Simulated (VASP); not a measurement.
# InS monolayer and its bilayer, part 3 of 5

Aim: relax InS monolayer, place its levels against the vacuum, then find how two sheets stack and bind.

VASP 6.6.1, plane waves and PAW; the level of theory is named at each step.

So far. Step 4 (Potential and states of the slab): The vacuum level lies 6.44 eV above the highest filled level at the upper face; both faces agree, as the slab has next to no dipole. Step 5 (The slab in a field, field -0.1): Energy at zero smearing: -16.25507 eV.

## 6. The slab in a field, field 0.1

Level of this step: PBE with D3(BJ); plane waves and PAW (In, S) (VASP).

The input, INCAR:

```
SYSTEM = InS
PREC = Normal
ENCUT = 350
EDIFF = 1E-06
NELM = 120
ISMEAR = 0
SIGMA = 0.03
LREAL = .FALSE.
ALGO = Fast
GGA = PE
IVDW = 12
NBANDS = 15
LORBIT = 11
LWAVE = .FALSE.
LCHARG = .FALSE.
KPAR = 4
IDIPOL = 3
LDIPOL = .TRUE.
DIPOL = 0.5 0.5 0.5
EFIELD = 0.1
```

The input, POSCAR:

```
InS
1.0
    3.8931376929      0.0000000000      0.0000000000
   -1.9465688465      3.3715561425      0.0000000000
    0.0000000000      0.0000000000     22.0000000000
In S
2 2
Direct
    0.3333333333      0.6666666667      0.4365808122
    0.3333333333      0.6666666667      0.5634191878
    0.6666666667      0.3333333333      0.3818024353
    0.6666666667      0.3333333333      0.6181975647
```

The input, KPOINTS:

```
Automatic mesh
0
Gamma
9 9 1
0 0 0
```

Potentials, in the order of the species: In and S (PBE family, release 64).

Launch:

```bash
$ mpirun -np 4 vasp_std
```

The log of the run:

```text
[... set-up lines as in an earlier step ...]
 entering main loop
       N       E                     dE             d eps       ncg     rms          rms(c)
DAV:   1     0.104295502017E+03    0.10430E+03   -0.45114E+03   360   0.609E+02
DAV:   2    -0.659193501386E+00   -0.10495E+03   -0.10066E+03   589   0.133E+02
DAV:   3    -0.158121630168E+02   -0.15153E+02   -0.14996E+02   444   0.586E+01
DAV:   4    -0.162992409418E+02   -0.48708E+00   -0.48478E+00   466   0.128E+01
[...]
RMM:  20    -0.154238912325E+02   -0.29930E-05   -0.14376E-07   220   0.161E-03    0.107E-03
RMM:  21    -0.154238932623E+02   -0.20298E-05   -0.17668E-07   248   0.165E-03    0.736E-04
RMM:  22    -0.154238933870E+02   -0.12471E-06   -0.11189E-08   140   0.110E-03
   1 F= -.16255071E+02 E0= -.16255071E+02  d E =-.831052E-13
```

Wall time 9.6 s (4 MPI ranks of Intel Xeon 6975P-C (Granite Rapids), shared host); peak memory 0.78 GiB.

From OUTCAR (step 6):

```text
 Edisp (eV)   -0.83118

  Total      -0.02045    -0.02045     0.04954     0.00000     0.00000     0.00000
  in kB      -0.11347    -0.11347     0.27488     0.00000     0.00000     0.00000
  external pressure =        0.02 kB  Pullay stress =        0.00 kB

 POSITION                                       TOTAL-FORCE (eV/Angst)
 -----------------------------------------------------------------------------------
     -0.00000      2.24770      9.60478        -0.000000     -0.000000     -0.020573
     -0.00000      2.24770     12.39522        -0.000000     -0.000000     -0.024033
      1.94657      1.12385      8.39965         0.000000     -0.000000      0.008257
      1.94657      1.12385     13.60035         0.000000      0.000000      0.036349
 -----------------------------------------------------------------------------------
    total drift:                                0.000005     -0.000003     -0.000021

  FREE ENERGIE OF THE ION-ELECTRON SYSTEM (eV)
  ---------------------------------------------------
  free  energy   TOTEN  =       -16.2550705638 eV

  energy  without entropy=      -16.2550705638  energy(sigma->0) =      -16.25507056

[... 2 parts as in an earlier step ...]

[... 1 further part left out ...]
[key lines of the parts left out:]
E-fermi :  -2.9776
```

This step gave:

| Quantity | Value |
| --- | --- |
| dipole moment | 0, 0, 0.04924 e·Å |

Energy at zero smearing: -16.25507 eV.

## 7. With spin-orbit coupling

This step: PBE with D3(BJ), spin-orbit coupling; plane waves and PAW (In, S) (VASP 6.6.1).

For heavy elements spin-orbit coupling shifts the highest filled levels.

INCAR, as its differences from that of step 6:

```diff
@@ -11,4 +11,8 @@
 IVDW = 12
-NBANDS = 15
-LORBIT = 11
+LNONCOLLINEAR = .TRUE.
+MAGMOM = 0 0 0 0 0 0 0 0 0 0 0 0
+NBANDS = 30
+GGA_COMPAT = .FALSE.
+LASPH = .TRUE.
+LSORBIT = .TRUE.
 LWAVE = .FALSE.
@@ -19,2 +23 @@
 DIPOL = 0.5 0.5 0.5
-EFIELD = 0.1
```

POSCAR is that of step 6.

KPOINTS is that of step 6.

The input, KPOINTS_OPT:

```
Line mode
14
Line-mode
Reciprocal
  0.00000000   0.00000000   0.00000000 GAMMA
  0.50000000   0.00000000   0.00000000 M

  0.50000000   0.00000000   0.00000000 M
  0.33333333   0.33333333   0.00000000 K

  0.33333333   0.33333333   0.00000000 K
  0.00000000   0.00000000   0.00000000 GAMMA
```

Launch:

```bash
$ mpirun -np 4 vasp_ncl
```

The log of the run:

```text
[... set-up lines as in an earlier step ...]
 entering main loop
       N       E                     dE             d eps       ncg     rms          rms(c)
DAV:   1     0.109392759460E+03    0.10939E+03   -0.44231E+03  1140   0.616E+02
DAV:   2     0.251865489716E+01   -0.10687E+03   -0.10262E+03  1664   0.142E+02
DAV:   3    -0.156552414917E+02   -0.18174E+02   -0.17936E+02  1478   0.626E+01
DAV:   4    -0.163048107417E+02   -0.64957E+00   -0.64779E+00  1432   0.149E+01
DAV:   5    -0.163221045997E+02   -0.17294E-01   -0.17288E-01  1584   0.246E+00    0.890E+00
RMM:   6    -0.155172844589E+02    0.80482E+00   -0.12139E+00  1220   0.460E+00    0.580E+00
RMM:   7    -0.154791930142E+02    0.38091E-01   -0.58004E-01  1277   0.326E+00    0.214E+00
RMM:   8    -0.154553078633E+02    0.23885E-01   -0.73801E-02  1243   0.147E+00    0.658E-01
RMM:   9    -0.154562173567E+02   -0.90949E-03   -0.89987E-03  1422   0.635E-01    0.244E-01
RMM:  10    -0.154555717521E+02    0.64560E-03   -0.21691E-03  1432   0.281E-01    0.137E-01
RMM:  11    -0.154557733242E+02   -0.20157E-03   -0.73224E-04  1371   0.176E-01    0.439E-02
RMM:  12    -0.154557697807E+02    0.35435E-05   -0.17444E-04  1605   0.863E-02    0.416E-02
RMM:  13    -0.154557678943E+02    0.18864E-05   -0.41462E-05  1679   0.375E-02    0.628E-02
RMM:  14    -0.154558340497E+02   -0.66155E-04   -0.79923E-05  1396   0.386E-02    0.151E-02
RMM:  15    -0.154558583174E+02   -0.24268E-04   -0.97116E-06  1401   0.186E-02    0.101E-02
RMM:  16    -0.154558906752E+02   -0.32358E-04   -0.18147E-06  1283   0.873E-03    0.967E-03
RMM:  17    -0.154559417183E+02   -0.51043E-04   -0.70361E-06  1464   0.959E-03    0.580E-03
RMM:  18    -0.154559541821E+02   -0.12464E-04   -0.16833E-06  1276   0.619E-03    0.530E-03
RMM:  19    -0.154559619088E+02   -0.77267E-05   -0.11056E-06  1192   0.452E-03    0.388E-03
RMM:  20    -0.154559650887E+02   -0.31799E-05   -0.10595E-07   891   0.173E-03    0.338E-03
RMM:  21    -0.154559708760E+02   -0.57873E-05   -0.22504E-07   973   0.175E-03    0.211E-03
RMM:  22    -0.154559742662E+02   -0.33902E-05   -0.17630E-07   904   0.142E-03    0.133E-03
RMM:  23    -0.154559751540E+02   -0.88784E-06   -0.62551E-08   712   0.104E-03
   1 F= -.16287152E+02 E0= -.16287152E+02  d E =-.736358E-14  mag=    -0.0000    -0.0000    -0.0000
 Start KPOINTS_OPT (optional k-point list driver)
k-point batch [1-19\42]
       N       E                     dE             ncg
DAV:   1    -0.329178918021E+03   -0.53511E+04     1164
DAV:   2    -0.223061384398E+04   -0.19014E+04     1696
DAV:   3    -0.254741527900E+04   -0.31680E+03     1406
DAV:   4    -0.255932125680E+04   -0.11906E+02     1526
DAV:   5    -0.255965703289E+04   -0.33578E+00     1544
DAV:   6    -0.255966838784E+04   -0.11355E-01     1604
DAV:   7    -0.255966886799E+04   -0.48015E-03     1582
DAV:   8    -0.255966889296E+04   -0.24970E-04     1442
DAV:   9    -0.255966889374E+04   -0.78590E-06     1110
[...]
k-point batch [39-42\42]
       N       E                     dE             ncg
DAV:   1     0.569038608911E+04   -0.13938E+03      256
DAV:   2     0.533520444694E+04   -0.35518E+03      366
DAV:   3     0.526382832720E+04   -0.71376E+02      298
DAV:   4     0.526141843683E+04   -0.24099E+01      328
DAV:   5     0.526131740613E+04   -0.10103E+00      342
DAV:   6     0.526131464086E+04   -0.27653E-02      336
DAV:   7     0.526131445273E+04   -0.18813E-03      342
DAV:   8     0.526131443857E+04   -0.14160E-04      328
DAV:   9     0.526131443807E+04   -0.50379E-06      278
```

Wall time 1.7 min (4 MPI ranks); peak memory 1.9 GiB.

OUTCAR, selected parts (step 7):

```text
   k-points           NKPTS =     19   k-points in BZ     NKDIM =     19   number of bands    NBANDS=     30

   NELECT =      18.0000    total number of electrons

 E-fermi :  -2.9672

 k-point     1 :       0.0000    0.0000    0.0000
  band No.  band energies     occupation
    ...
     14      -3.7849      1.00000
     15      -3.7278      1.00000
     16      -3.7278      1.00000
     17      -3.1987      1.00000
     18      -3.1987      1.00000
     19      -1.2610      0.00000
     20      -1.2610      0.00000
     21       0.1605      0.00000
     22       0.1605      0.00000
     23       2.2854      0.00000
    ...

 Edisp (eV)   -0.83118

  Total      -0.03763    -0.03763     0.02316     0.00000     0.00000     0.00000
  in kB      -0.20879    -0.20879     0.12850     0.00000     0.00000     0.00000
  external pressure =       -0.10 kB  Pullay stress =        0.00 kB

 POSITION                                       TOTAL-FORCE (eV/Angst)
 -----------------------------------------------------------------------------------
     -0.00000      2.24770      9.60478         0.000000     -0.000000      0.009642
     -0.00000      2.24770     12.39522         0.000000     -0.000000     -0.009642
      1.94657      1.12385      8.39965        -0.000000     -0.000000     -0.012730
      1.94657      1.12385     13.60035        -0.000000      0.000000      0.012730
 -----------------------------------------------------------------------------------
    total drift:                                0.000005     -0.000003     -0.000000

  FREE ENERGIE OF THE ION-ELECTRON SYSTEM (eV)
  ---------------------------------------------------
  free  energy   TOTEN  =       -16.2871523308 eV

  energy  without entropy=      -16.2871523308  energy(sigma->0) =      -16.28715233

 vacuum level on the upper side and lower side of the slab         3.237         3.237

 Spin-Orbit-Coupling matrix elements
 Ion:    1  E_soc:     -0.0299273
 Ion:    2  E_soc:     -0.0299273
 Ion:    3  E_soc:     -0.0023594
 Ion:    4  E_soc:     -0.0023594

[... 7 parts as in an earlier step ...]

[... 9 further parts left out ...]
```

LASPH is switched on together with spin-orbit coupling, so the change from the scalar run holds both.

This step gave:

* electronic cycles: 23
* free energy (TOTEN): -16.29 eV
* Fermi energy: -2.967 eV
* least gap on mesh and path: 1.856 eV
* least direct gap on mesh and path: 1.938 eV
* dipole moment: 0, 0, 0 e·Å

On-site spin-orbit energy by atom:

| atom | on-site spin-orbit energy (eV) |
| --- | --- |
| In1 | -0.0299 |
| In2 | -0.0299 |
| S3 | -0.0024 |
| S4 | -0.0024 |

The electronic bands at the labelled points (eV, zero at the valence-band top; v1 is the highest filled band, c1 the lowest empty one):

| point | v4 | v3 | v2 | v1 | c1 | c2 | c3 | c4 |
| --- | --- | --- | --- | --- | --- | --- | --- | --- |
| Γ | -0.61 | -0.61 | -0.08 | -0.08 | 1.86 | 1.86 | 3.28 | 3.28 |
| 0.46 of the way | -1.07 | -1.07 | -0.03 | -0.03 | 2.96 | 2.96 | 3.44 | 3.44 |
| M | -1.52 | -1.52 | -0.81 | -0.81 | 2.42 | 2.42 | 2.76 | 2.76 |
| 0.46 of the way | -1.45 | -1.41 | -0.81 | -0.80 | 2.72 | 2.74 | 3.18 | 3.20 |
| K | -1.37 | -1.33 | -0.91 | -0.88 | 2.67 | 2.75 | 3.52 | 3.55 |
| 0.54 of the way | -1.43 | -1.39 | -0.06 | -0.06 | 3.20 | 3.22 | 3.68 | 3.69 |
| Γ | -0.61 | -0.61 | -0.08 | -0.08 | 1.86 | 1.86 | 3.28 | 3.28 |

## 8. A rigid stacking

This step: PBE with D3(BJ); plane waves and PAW (In, S) (VASP 6.6.1).

System of this step: bilayer of InS monolayer. The cell holds 8 atoms: 4 In and 4 S. Cell: a = 3.893 Å, b = 3.893 Å, c = 30.501 Å, α = 90.0°, β = 90.0°, γ = 120.0°. upper sheet same orientation, shifted by (0.00, 0.00). Vacuum lies along c.

Two rigid sheets are set at a typed distance in several high-symmetry stackings, to find where to start. The upper sheet is shifted or turned in the plane and never flipped over.

The input, INCAR:

```
SYSTEM = InS
PREC = Normal
ENCUT = 350
EDIFF = 1E-05
NELM = 120
ISMEAR = 0
SIGMA = 0.03
LREAL = .FALSE.
ALGO = Fast
GGA = PE
IVDW = 12
NBANDS = 26
LORBIT = 11
LWAVE = .FALSE.
LCHARG = .FALSE.
KPAR = 4
IDIPOL = 3
LDIPOL = .TRUE.
DIPOL = 0.5 0.5 0.5
```

The input, POSCAR:

```
InS
1.0
    3.8931376929      0.0000000000      0.0000000000
   -1.9465688465      3.3715561425      0.0000000000
    0.0000000000      0.0000000000     30.5013856936
In S
4 4
Direct
    0.3333333300      0.6666666700      0.3181863400
    0.3333333300      0.6666666700      0.4096721600
    0.3333333300      0.6666666700      0.5903278400
    0.3333333300      0.6666666700      0.6818136600
    0.6666666700      0.3333333300      0.2786758600
    0.6666666700      0.3333333300      0.4491826400
    0.6666666700      0.3333333300      0.5508173600
    0.6666666700      0.3333333300      0.7213241400
```

KPOINTS is that of step 7.

Launch:

```bash
$ mpirun -np 4 vasp_std
```

The log of the run:

```text
[banner, memory and clock lines left out]
running    4 mpi-ranks, on    1 nodes
 distrk:  each k-point on    1 cores,    4 groups
 distr:  one band on    1 cores,    1 groups

 POSCAR found type information on POSCAR InS
 POSCAR found :  2 types and       8 ions
 LDA part: xc-table for (Slater+PW92), standard interpolation
 POSCAR, INCAR and KPOINTS ok, starting setup
 FFT: planning ... GRIDC
 FFT: planning ... GRID_SOFT
 FFT: planning ... GRID
 WAVECAR not read
 entering main loop
       N       E                     dE             d eps       ncg     rms          rms(c)
DAV:   1     0.208779788429E+03    0.20878E+03   -0.97243E+03   624   0.750E+02
DAV:   2    -0.796900642151E+00   -0.20958E+03   -0.20315E+03   896   0.161E+02
DAV:   3    -0.313002851669E+02   -0.30503E+02   -0.30209E+02   786   0.676E+01
DAV:   4    -0.323586545073E+02   -0.10584E+01   -0.10555E+01   778   0.153E+01
DAV:   5    -0.323975208562E+02   -0.38866E-01   -0.38846E-01   888   0.285E+00    0.129E+01
RMM:   6    -0.307743744160E+02    0.16231E+01   -0.28568E+00   649   0.553E+00    0.836E+00
RMM:   7    -0.307513037498E+02    0.23071E-01   -0.19955E+00   681   0.438E+00    0.274E+00
RMM:   8    -0.306752228649E+02    0.76081E-01   -0.41396E-01   656   0.246E+00    0.389E-01
RMM:   9    -0.306677208775E+02    0.75020E-02   -0.30520E-02   735   0.903E-01    0.260E-01
RMM:  10    -0.306685673595E+02   -0.84648E-03   -0.77355E-03   855   0.364E-01    0.199E-01
RMM:  11    -0.306691019254E+02   -0.53457E-03   -0.20946E-03   744   0.197E-01    0.140E-01
RMM:  12    -0.306687824685E+02    0.31946E-03   -0.74790E-04   765   0.119E-01    0.433E-02
RMM:  13    -0.306688542318E+02   -0.71763E-04   -0.37572E-04   827   0.727E-02    0.416E-02
RMM:  14    -0.306688705966E+02   -0.16365E-04   -0.42627E-05   652   0.328E-02    0.180E-02
RMM:  15    -0.306688721188E+02   -0.15222E-05   -0.28580E-05   599   0.220E-02
   1 F= -.32567792E+02 E0= -.32567792E+02  d E =-.139708E-18
```

Wall time 15 s (4 MPI ranks); peak memory 0.95 GiB.

From OUTCAR (step 8):

```text
   k-points           NKPTS =     12   k-points in BZ     NKDIM =     12   number of bands    NBANDS=     26

   ENCUT  =  350.0 eV  25.72 Ry    5.07 a.u.   5.94  5.94 46.53*2*pi/ulx,y,z

   NELECT =      36.0000    total number of electrons

 E-fermi :  -1.0187

 k-point     1 :       0.0000    0.0000    0.0000
  band No.  band energies     occupation
    ...
     14      -2.3087      2.00000
     15      -2.2797      2.00000
     16      -2.2797      2.00000
     17      -2.1442      2.00000
     18      -1.2588      2.00000
     19       0.0230      0.00000
     20       0.5298      0.00000
     21       1.4913      0.00000
     22       1.6956      0.00000
     23       3.8936      0.00000
    ...

 Edisp (eV)   -1.89892

  Total      -0.15715    -0.15715     1.62788     0.00000     0.00000    -0.00000
  in kB      -0.62890    -0.62890     6.51454     0.00000     0.00000    -0.00000
  external pressure =        1.75 kB  Pullay stress =        0.00 kB

 POSITION                                       TOTAL-FORCE (eV/Angst)
 -----------------------------------------------------------------------------------
     -0.00000      2.24770      9.70512        -0.000000      0.000000     -0.006500
     -0.00000      2.24770     12.49557        -0.000000      0.000000     -0.093235
     -0.00000      2.24770     18.00582        -0.000000      0.000000      0.093235
     -0.00000      2.24770     20.79626        -0.000000      0.000000      0.006500
      1.94657      1.12385      8.50000         0.000000     -0.000000     -0.007450
      1.94657      1.12385     13.70069        -0.000000     -0.000000     -0.309055
      1.94657      1.12385     16.80069        -0.000000     -0.000000      0.309055
      1.94657      1.12385     22.00139         0.000000     -0.000000      0.007450
 -----------------------------------------------------------------------------------
    total drift:                               -0.000036      0.000021     -0.000000

  FREE ENERGIE OF THE ION-ELECTRON SYSTEM (eV)
  ---------------------------------------------------
  free  energy   TOTEN  =       -32.5677924506 eV

  energy  without entropy=      -32.5677924506  energy(sigma->0) =      -32.56779245

 vacuum level on the upper side and lower side of the slab         4.509         4.509

[... 2 parts as in an earlier step ...]

[... 14 further parts left out ...]
```

This step gave:

```
electronic cycles              : 15
electrons                      : 36
free energy (TOTEN)            : -32.57 eV
Fermi energy                   : -1.019 eV
gap on the k-mesh              : 1.223 eV
least direct gap on the k-mesh : 1.282 eV
```

Force by atom:

| atom | x (eV/Å) | y (eV/Å) | z (eV/Å) | size |
| --- | --- | --- | --- | --- |
| In1 | 0.000 | 0.000 | -0.006 | 0.006 |
| In2 | 0.000 | 0.000 | -0.093 | 0.093 |
| In3 | 0.000 | 0.000 | 0.093 | 0.093 |
| In4 | 0.000 | 0.000 | 0.006 | 0.006 |
| S5 | 0.000 | 0.000 | -0.007 | 0.007 |
| S6 | 0.000 | 0.000 | -0.309 | 0.309 |
| S7 | 0.000 | 0.000 | 0.309 | 0.309 |
| S8 | 0.000 | 0.000 | 0.007 | 0.007 |

Energy at zero smearing: -32.56779 eV.

## 9. A rigid stacking

INCAR is that of step 8.

The input, POSCAR:

```
InS
1.0
    3.8931376929      0.0000000000      0.0000000000
   -1.9465688465      3.3715561425      0.0000000000
    0.0000000000      0.0000000000     30.5013856936
In S
4 4
Direct
    0.3333333300      0.6666666700      0.3181863400
    0.3333333300      0.6666666700      0.4096721600
    0.6666666700      0.3333333300      0.5903278400
    0.6666666700      0.3333333300      0.6818136600
    0.6666666700      0.3333333300      0.2786758600
    0.6666666700      0.3333333300      0.4491826400
    0.0000000000      1.0000000000      0.5508173600
    0.0000000000      1.0000000000      0.7213241400
```

KPOINTS is that of step 8.

Launch:

```bash
$ mpirun -np 4 vasp_std
```

The log of the run:

```text
[... set-up lines as in an earlier step ...]
 entering main loop
       N       E                     dE             d eps       ncg     rms          rms(c)
DAV:   1     0.209769182411E+03    0.20977E+03   -0.97212E+03   624   0.750E+02
DAV:   2    -0.100745996828E+01   -0.21078E+03   -0.20417E+03   888   0.161E+02
DAV:   3    -0.314790628716E+02   -0.30472E+02   -0.30160E+02   794   0.677E+01
DAV:   4    -0.325221619258E+02   -0.10431E+01   -0.10406E+01   802   0.153E+01
[...]
RMM:  12    -0.308264356858E+02    0.27485E-03   -0.81884E-04   770   0.123E-01    0.597E-02
RMM:  13    -0.308265132412E+02   -0.77555E-04   -0.35913E-04   855   0.719E-02    0.522E-02
RMM:  14    -0.308265148788E+02   -0.16376E-05   -0.55860E-05   702   0.343E-02
   1 F= -.32730452E+02 E0= -.32730452E+02  d E =-.130325E-16
```

Elapsed: 12 s, on 4 MPI ranks; peak memory 0.96 GiB; 47 s of CPU time.

OUTCAR, selected parts (step 9):

```text
 Edisp (eV)   -1.90394

  Total      -0.16737    -0.16737    -0.33209     0.00000     0.00000     0.00000
  in kB      -0.66979    -0.66979    -1.32897     0.00000     0.00000     0.00000
  external pressure =       -0.89 kB  Pullay stress =        0.00 kB

 POSITION                                       TOTAL-FORCE (eV/Angst)
 -----------------------------------------------------------------------------------
     -0.00000      2.24770      9.70512         0.000000     -0.000000      0.005186
     -0.00000      2.24770     12.49557         0.000000     -0.000000      0.049557
      1.94657      1.12385     18.00582         0.000000     -0.000000     -0.047787
      1.94657      1.12385     20.79626         0.000000     -0.000000     -0.004927
      1.94657      1.12385      8.50000        -0.000000      0.000000     -0.008519
      1.94657      1.12385     13.70069        -0.000000      0.000000      0.022716
      0.00000      0.00000     16.80069        -0.000000     -0.000000     -0.024434
      0.00000      0.00000     22.00139         0.000000     -0.000000      0.008210
 -----------------------------------------------------------------------------------
    total drift:                               -0.000015      0.000008     -0.000063

  FREE ENERGIE OF THE ION-ELECTRON SYSTEM (eV)
  ---------------------------------------------------
  free  energy   TOTEN  =       -32.7304524218 eV

  energy  without entropy=      -32.7304524218  energy(sigma->0) =      -32.73045242

[... 2 parts as in an earlier step ...]

[... 1 further part left out ...]
[key lines of the parts left out:]
E-fermi :  -1.2419
```

Energy at zero smearing: -32.73045 eV.

(Part 3 of 5 ends here.)

[Lines on the potential files, build, host, timing and source positions are cut from VASP's logs without a mark.]

[Logs are printed without paths, hosts, clocks, repeated set-up lines and the standing remarks that a program may print on its own settings, such as how far it seeks lower states.]

[Hosts, paths, dates, database ids (printed as entryN), source tags and the programs' standing remarks are cut or masked in the printed files.]

[Runs that stopped without an error message from VASP are left out.]

[In band tables of VASP the shares of atoms and orbitals are scaled to a sum of 1 inside the atoms' spheres.]

[VASP counts the dipole in electrons times Å, so a positive number points the physical dipole along −c.]
